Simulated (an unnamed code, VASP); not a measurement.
# Co12N (Co(0001)) in two plane-wave programs

Aim: how closely do two programs agree when they are given the same cell, functional and k mesh?

Program: the unnamed code. Level of theory: plane waves, with VASP 6.6.1 beside it; single point at RPBE. Results are calculated unless marked as measured.

## 1. The starting structure

The cell holds 13 atoms: 12 Co and 1 N. Cell: a = 5.024 Å, b = 5.024 Å, c = 19.069 Å, α = 90.0°, β = 90.0°, γ = 60.0°. It derives from Co. As first built, before any earlier steps moved the atoms: N over the bridge site of Co(0001). Vacuum lies along c.

Structure file:

```cif
data_structure
_symmetry_space_group_name_H-M 'P 1'
_symmetry_Int_Tables_number 1
_cell_length_a 5.0237
_cell_length_b 5.0237
_cell_length_c 19.0686
_cell_angle_alpha 90.000
_cell_angle_beta 90.000
_cell_angle_gamma 60.000
_cell_volume 416.77
loop_
_atom_site_label
_atom_site_type_symbol
_atom_site_fract_x
_atom_site_fract_y
_atom_site_fract_z
_atom_site_occupancy
Co1 Co 0.00000 0.00000 0.39332 1
Co2 Co 0.50000 0.00000 0.39332 1
Co3 Co 0.00000 0.50000 0.39332 1
Co4 Co 0.50000 0.50000 0.39332 1
Co5 Co 0.83408 0.33273 0.49700 1
Co6 Co 0.33319 0.33273 0.49700 1
Co7 Co 0.83398 0.83203 0.49697 1
Co8 Co 0.33392 0.83216 0.49507 1
Co9 Co 0.99199 0.00341 0.60438 1
Co10 Co 0.50460 0.00341 0.60438 1
Co11 Co 0.00022 0.49956 0.59811 1
Co12 Co 0.50469 0.49062 0.60451 1
N13 N 0.33356 0.83288 0.65472 1
```

## 2. The unnamed code: single point, RPBE

The unnamed code runs on its default PAW (the set named soft_2) files.

A single point gives forces, pressure and levels at one fixed geometry, so differences don't come from the geometry; what else differs is listed under the comparison.

Contents of input.yaml:

```yaml
crystal:
  lattice:
    - [5.023719364, 0.0, 0.0]
    - [2.511859682, 4.3506685907, 0.0]
    - [0.0, 0.0, 19.0686182875]
  atoms:
    - { symbol: Co, position: [0.0, 0.0, 0.39331638], spin: 2.0 }
    - { symbol: Co, position: [0.5, 0.0, 0.39331638], spin: 2.0 }
    - { symbol: Co, position: [0.0, 0.5, 0.39331638], spin: 2.0 }
    - { symbol: Co, position: [0.5, 0.5, 0.39331638], spin: 2.0 }
    - { symbol: Co, position: [0.8340838772, 0.3327302499, 0.4970049776], spin: 2.0 }
    - { symbol: Co, position: [0.333185863, 0.3327302499, 0.4970049776], spin: 2.0 }
    - { symbol: Co, position: [0.8339837362, 0.8320325176, 0.4969659273], spin: 2.0 }
    - { symbol: Co, position: [0.3339196, 0.83216079, 0.4950697232], spin: 2.0 }
    - { symbol: Co, position: [0.9919909505, 0.0034102662, 0.6043815251], spin: 2.0 }
    - { symbol: Co, position: [0.5045987834, 0.0034102662, 0.6043815251], spin: 2.0 }
    - { symbol: Co, position: [0.00022035, 0.4995592999, 0.5981134447], spin: 2.0 }
    - { symbol: Co, position: [0.5046894235, 0.4906211529, 0.6045130927], spin: 2.0 }
    - { symbol: "N", position: [0.3335610864, 0.8328778274, 0.6547169293] }
hamiltonian:
  xc: rpbe
  pseudopotentials: { kind: paw }
magnetization:
  spin_polarized: true
kpoints:
  mp_grid: { grid: [6, 6, 1] }
scf:
  occupations: { method: methfessel_paxton, width: 0.15 }
  n_extra_bands: 21
efield:
  axis: 3
  dipole_correction: true
  ramp_width: 0.04
output:
  forces: true
  eigenvalues: true
  write_density: true
  write_potential: true
  elf: true
  volumetric_format: npy
```

Run with:

```
> dft run input.yaml --threads 4 --pin off --max-ram 9216MiB --backend cpu --events-out ev --progress --plain --runs-dir out
```

Numbers of over 12 decimals in the logs are rounded to 6 here.

Log:

```text
Warning: the band count 126 (scf.n_extra_bands) hosts the net moment |M| = 24.0000 μB (N_el = 209) but caps the reachable moment at 2·n_bands − N_el = 43.0000 μB, below the 140 bands that the automatic rule leaves for it — a moment growing past the seed, or the majority channel's smearing tail, pins there with fewer empty majority states than that count leaves; raise or omit scf.n_extra_bands unless the cap is intended
scf.n_extra_bands = 21 over 105 filled bands (N_el = 209.0): the run solves 126 bands
Engine: dft, x86_64-unknown-linux-gnu
Pseudopotentials: kind: paw
Pseudopotential: Co, paw, valence charge 17, recommended cutoff 420 eV (normal), Co.paw
Pseudopotential: N, paw, valence charge 5, recommended cutoff 420 eV (normal), N.paw
Functional definition: RPBE
  parameter kappa = 0.804
  parameter beta = 0.066725
  exchange = rpbe_x(kappa = kappa, mu = beta*pi^2/3)
  correlation = pbe_c(beta = beta)
Crystal: 13 atoms, lattice volume = 416.774 Å³
Basis set: ecut = 420 eV, 8193 PW (Γ), exchange–correlation on 72×72×256 points (8 copies of the dense FFT grid, shifted against one another)
Bands: 126, of which v1, the nominal top of the filled ones, is band 105 counted from 1 (104 counted from 0)
Symmetry: 2 space group operations
k-points: 13 of 36 (time reversal used)
Non-local potential: Co, projectors of the file, l = 0: 3, l = 1: 2, l = 2: 3, l = 3: 1
Non-local potential: N, projectors of the file, l = 0: 2, l = 1: 2, l = 2: 1
PAW form: soft (Blöchl's): semilocal exchange-correlation on the pseudo side does not see the compensation charge
PAW frozen core: Co, regenerated for the run's functional, and the local potential with it (the file was generated under x = pbe(κ = 0.804, μ = 0.219515), c = pbe(β = 0.066725))
PAW frozen core: N, regenerated for the run's functional, and the local potential with it (the file was generated under x = pbe(κ = 0.804, μ = 0.219515), c = pbe(β = 0.066725))
PAW one-centre angular grid: Co, 590 points (default); XC on 64 Gauss nodes
PAW one-centre angular grid: N, 110 points (default); XC on 64 Gauss nodes
Initial density: superposition of atomic densities (neutral atoms: chi_scale 0, normalization atom)
Starting moments: Σ|m| = 24 μB on 12 of 13 sites
Initial wavefunctions: pseudopotential atomic-orbital guess
Functional: x = rpbe, c = pbe(β = 0.066725)
SCF iter   1: F=—  HF=-61947.503279 eV  |F-HF|=—  |Δ(HF+E_count)|=         —  Δρ=3.99e-2 (↑2.81e-2 ↓3.99e-2)  dr2=1.91e1  dr2_m=1.16e0  M=22.214 μB ∫|m|=22.863 μB  β_m=1.00  ethr=3.10e-3  p=-0.000 e·Å  D=-3.84e-8 V/Å  ΔV_dip=0.00 eV  dr2_dipole=6.29e-1  V_vac-E_F(+/−)=7.17/7.17 eV  ⟨swp⟩=7.8  Hψ=16169  notcnv=0
Mixer restart at iter 1: flushing history
efield: sawtooth ramp at fractional position 0.0040 (placed from the atoms, in the widest stretch of the axis that holds none; the zero of the levels goes with the place), width 0.0400; the density the first Hamiltonian is built on has a dipole p = -0.000 e·Å; the dipole correction subtracts the counter field D = -3.84e-8 V/Å, which shifts the + side's vacuum level by +0.00 eV against the − side's; the planar-averaged density in the ramp window peaks in size at 1.8e-6 e/Å³
preconditioner: auto → LDOS  [metal: Δε(μ)=0.038 eV  Ē_g=4.994 eV  σ=0.150 eV  W_gap=0.14  n_scr=80 (ndim 8)  ℏωp=19.3 eV  f_vac=0.592  D(μ)=14.72/eV (n_scr^D=110)]
spin=Collinear: LDOS preconditioning applied to the charge; magnetization (m = ρ↑ − ρ↓) channel mixes plain (no charge-response kernel on spin).
SCF iter   2: F=—  HF=-61946.603362 eV  |F-HF|=—  |Δ(HF+E_count)|=   9.00e-1  Δρ=1.84e-2 (↑1.84e-2 ↓1.37e-2)  dr2=4.85e0  dr2_m=1.87e-1  M=21.557 μB ∫|m|=23.083 μB  β_m=0.36  ethr=3.10e-3  p=-0.003 e·Å  D=-1.33e-3 V/Å  ΔV_dip=0.03 eV  dr2_dipole=2.15e-1  V_vac-E_F(+/−)=6.33/6.30 eV  ⟨swp⟩=2.8  Hψ=5992  notcnv=0  defer=92
density mixer auto → msr1: a metal under ldos (density of states about μ 2.72 of a free-electron gas's, 80 screened modes)
SCF iter   3: F=—  HF=-61950.477760 eV  |F-HF|=—  |Δ(HF+E_count)|=    3.87e0  Δρ=1.65e-2 (↑1.65e-2 ↓1.10e-2)  dr2=1.64e0  dr2_m=4.75e-1  M=20.487 μB ∫|m|=22.413 μB  β_m=0.46  ethr=2.32e-3  p=-0.008 e·Å  D=-3.66e-3 V/Å  ΔV_dip=0.07 eV  dr2_dipole=1.21e-1  V_vac-E_F(+/−)=5.72/5.65 eV  ⟨swp⟩=2.1  Hψ=5161  notcnv=0  defer=92
SCF iter   4: F=—  HF=-61952.421549 eV  |F-HF|=—  |Δ(HF+E_count)|=    1.94e0  Δρ=1.44e-2 (↑1.15e-2 ↓1.44e-2)  dr2=4.11e-1  dr2_m=5.89e-1  M=19.410 μB ∫|m|=21.556 μB  β_m=0.73  ethr=7.84e-4  p=-0.023 e·Å  D=-1.02e-2 V/Å  ΔV_dip=0.19 eV  dr2_dipole=5.08e-2  V_vac-E_F(+/−)=5.37/5.18 eV  ⟨swp⟩=2.2  Hψ=4784  notcnv=0  defer=101
SCF iter   5: F=—  HF=-61953.211412 eV  |F-HF|=—  |Δ(HF+E_count)|=   7.90e-1  Δρ=9.10e-3 (↑9.10e-3 ↓4.46e-3)  dr2=2.61e-1  dr2_m=9.73e-2  M=18.575 μB ∫|m|=20.665 μB  β_m=0.75  ethr=1.97e-4  p=-0.049 e·Å  D=-2.14e-2 V/Å  ΔV_dip=0.41 eV  dr2_dipole=3.86e-4  V_vac-E_F(+/−)=5.32/4.91 eV  ⟨swp⟩=2.5  Hψ=6695  notcnv=0  defer=105
[...]
SCF iter  18: F=—  HF=-61953.063265 eV  |F-HF|=—  |Δ(HF+E_count)|=   8.65e-6  S|Δr|=    0.00e0  Δρ=9.60e-5 (↑3.11e-5 ↓9.60e-5)  dr2=4.39e-5  dr2_m=9.57e-6  M=18.214 μB ∫|m|=20.355 μB  β_m=0.83  ethr=1.18e-8  p=-0.054 e·Å  D=-2.35e-2 V/Å  ΔV_dip=0.45 eV  dr2_dipole=2.91e-6  V_vac-E_F(+/−)=5.29/4.84 eV  ⟨swp⟩=2.2  Hψ=6030  notcnv=0  defer=102
SCF iter  19: F=—  HF=-61953.063277 eV  |F-HF|=—  |Δ(HF+E_count)|=   1.20e-5  S|Δr|=    0.00e0  Δρ=7.32e-5 (↑4.18e-5 ↓7.32e-5)  dr2=3.93e-5  dr2_m=1.70e-6  M=18.214 μB ∫|m|=20.355 μB  β_m=0.65  ethr=1.18e-8  p=-0.054 e·Å  D=-2.35e-2 V/Å  ΔV_dip=0.45 eV  dr2_dipole=1.59e-6  V_vac-E_F(+/−)=5.29/4.84 eV  ⟨swp⟩=3.4  Hψ=7422  notcnv=0  defer=102
SCF iter  20: F=—  HF=-61953.063274 eV  |F-HF|=—  |Δ(HF+E_count)|=   3.14e-6  S|Δr|=    0.00e0  Δρ=1.97e-5 (↑1.91e-5 ↓1.97e-5)  dr2=4.84e-6  dr2_m=1.28e-7  M=18.214 μB ∫|m|=20.355 μB  β_m=0.61  ethr=1.18e-8  p=-0.054 e·Å  D=-2.35e-2 V/Å  ΔV_dip=0.45 eV  dr2_dipole=3.38e-8  V_vac-E_F(+/−)=5.29/4.84 eV  ⟨swp⟩=2.0  Hψ=4591  notcnv=0  defer=102
SCF iter  21: F=—  HF=-61953.063277 eV  |F-HF|=—  |Δ(HF+E_count)|=   2.39e-6  S|Δr|=    0.00e0  Δρ=1.16e-5 (↑9.22e-6 ↓1.16e-5)  dr2=6.77e-7  dr2_m=2.15e-7  M=18.214 μB ∫|m|=20.354 μB  β_m=0.68  ethr=2.32e-9  p=-0.054 e·Å  D=-2.35e-2 V/Å  ΔV_dip=0.45 eV  dr2_dipole=5.55e-11  V_vac-E_F(+/−)=5.29/4.84 eV  ⟨swp⟩=2.1  Hψ=4239  notcnv=0  defer=102
SCF iter  22: F=—  HF=-61953.063278 eV  |F-HF|=—  |Δ(HF+E_count)|=   1.76e-6  S|Δr|=    0.00e0  Δρ=1.05e-5 (↑6.58e-6 ↓1.05e-5)  dr2=4.30e-7  dr2_m=1.53e-7  M=18.214 μB ∫|m|=20.354 μB  β_m=0.60  ethr=3.24e-10  p=-0.054 e·Å  D=-2.35e-2 V/Å  ΔV_dip=0.45 eV  dr2_dipole=4.14e-10  V_vac-E_F(+/−)=5.29/4.84 eV  ⟨swp⟩=2.2  Hψ=4824  notcnv=0  defer=102
SCF iter  23: F=-61953.063280 eV  HF=-61953.063279 eV  |F-HF|=7.80e-7  |Δ(HF+E_count)|=   4.78e-7  S|Δr|=    0.00e0  Δρ=3.42e-6 (↑3.42e-6 ↓2.95e-6)  dr2=1.77e-8  dr2_m=3.38e-8  M=18.214 μB ∫|m|=20.354 μB  ethr=4.78e-11  p=-0.054 e·Å  D=-2.35e-2 V/Å  ΔV_dip=0.45 eV  dr2_dipole=2.62e-9  V_vac-E_F(+/−)=5.29/4.84 eV  ⟨swp⟩=17.1  Hψ=28022  notcnv=0
SCF 1 converged in 23 iterations: F = -61953.063280 eV  dr2 = 1.77e-8
  greatest PAW one-centre occupation: 1.002 electrons in one spin orbital (limit 2), on the Co atom at site 10 (counted from 0), in its partial waves of l = 1
WARN: The output density's exchange-correlation potential varies sharply where the density is thin. Do not read a vacuum level from v_tot or v_xc, or from such a field of the output density. On a cell that repeats whose density bears no net charge and no dipole along the vacuum's axis use v_es (v_loc + v_h of the components); under efield.dipole_correction with no amplitude use v_es + v_field, which holds any externa [...]
this state was not tested for a lower state beside it, because cold or Methfessel-Paxton smearing, or corrected tetrahedra, fill the levels in a way that the test cannot read (fill_not_monotonic; see scf.lower_state_search)
SCF converged after 23 iterations
Magnetization: 18.2138 μB (113.6069 up, 95.3931 down)
Absolute magnetization: 20.3622 μB (∫|ρ↑−ρ↓|, with the PAW one-centre terms)
Spin contamination: 0.4450 ħ² per cell (⟨S²⟩ above its minimum at these occupations)
Per-site moments (μB) at R_I (Å): [(1.797115, 0.999861), (1.797115, 0.999861), (1.808837, 1.009836), (1.796936, 0.997971), (1.742360, 0.994774), (1.742360, 0.994774), (1.741994, 0.994489), (1.876343, 0.997971), (0.910799, 0.729745), (0.910799, 0.729745), (1.839324, 0.994489), (0.915307, 0.730220), (-0.071667, 0.729745)]
Free energy (F): -61953.063280 eV
Harris-Foulkes:  -61953.063279 eV  (|F-HF|=7.80e-7)
Internal energy: -61953.074465 eV  (E = F + TS)
E sigma→0 (E₀):  -61953.066076 eV
Entropy (-TS):   0.011185 eV (0.860 meV/atom)
Fermi energy:    2.744851 eV
Dipole field:    D = -0.023438 V/Å  (p = -0.053983 e·Å, saw-weighted, corrected)
Work function:   Φ+ = 5.2853 eV   Φ− = 4.8384 eV
Levels:          The Fermi level and band energies are counted from a zero that moves with the ramp; work functions are not
--- Per-component energies (eV) ---
  E_band       = -6214.843438
  E_kinetic    = 5556.684622
  E_local      = -308660.231155  (includes V_loc(G=0)·N_el)
  E_nonlocal   = 5501.271869
  E_hartree    = 149902.289096
  E_xc         = -1959.913856
  E_vxc        = -2522.437717  (∫ρ·V_xc dr)
  E_paw        = -18377.740844  (= ΣΔE_a)
  E_vpaw       = -5892.590200  (= ΣTr[D̂ρ^β])
  E_aug_tail   = 0.001142  (compensation charges beyond the density's cutoff)
  E_efield     = 0.000633  (sawtooth field / dipole correction)
  E_vefield    = -2.118964  (∫n·V_field dr)
  E_ewald      = 106085.138156
  E_core_change = -0.574127  (= ΣΔE_core)
  E_smearing   = 0.011185  (= −TS)
  E_closure    = 0.000000  (closes the sum)
  Σ components = -61953.063280   (vs F -61953.063280, Δ=0.00e0)
--- Forces (eV/Å), atoms counted from 1 ---
  atom   1  Co    -0.03249964     0.01383248    -0.05451968
  atom   2  Co     0.03249964     0.01383248    -0.05451968
  atom   3  Co     0.00000000    -0.00431250     0.02619854
  atom   4  Co     0.00000000    -0.04777062    -0.05444243
  atom   5  Co     0.00726769     0.01090899     0.00132309
  atom   6  Co    -0.00726769     0.01090899     0.00132309
  atom   7  Co     0.00000000    -0.01054629     0.00297498
  atom   8  Co     0.00000000     0.01314042     0.02783827
  atom   9  Co     0.06420700    -0.03445946     0.04986698
  atom  10  Co    -0.06420700    -0.03445946     0.04986698
  atom  11  Co     0.00000000    -0.00763788     0.03480789
  atom  12  Co     0.00000000     0.08471172     0.04118601
  atom  13  N      0.00000000    -0.00814778    -0.07198269
  max |Σ_I F_I| component: 7.87e-5 eV/Å
--- Band table (eV; the first three rows and the last of 26) ---
  k-point 0 ↑: bands = [... 101 lower, 1.8885, 1.9104, 1.9110, 1.9416, 2.1408, 2.1410, 2.1562, 2.2192, ... 17 higher]
  k-point 1 ↑: bands = [... 101 lower, 1.7813, 1.7867, 1.8071, 1.8350, 1.8590, 1.9105, 2.0264, 2.0320, ... 17 higher]
  k-point 2 ↑: bands = [... 101 lower, 1.5609, 1.5992, 1.6097, 1.6328, 1.6937, 1.7753, 1.8268, 1.8822, ... 17 higher]
  k-point 12 ↓: bands = [... 101 lower, 3.2561, 3.3213, 3.3527, 3.4220, 3.4600, 3.5293, 3.5977, 3.6751, ... 17 higher]
```

Run time: 54 s. Hardware: 4 threads of Intel Xeon 6975P-C (Granite Rapids), shared host; peak memory 2 GiB.

[end of part 1 of 2]

[Lines on the potential files, build, host, timing and source positions are cut from VASP's logs without a mark.]

[Logs are printed without paths, hosts, clocks, repeated set-up lines and the standing remarks that a program may print on its own settings, such as how far it seeks lower states.]

[Hosts, paths, dates, database ids (printed as entryN), source tags and the programs' standing remarks are cut or masked in the printed files.]
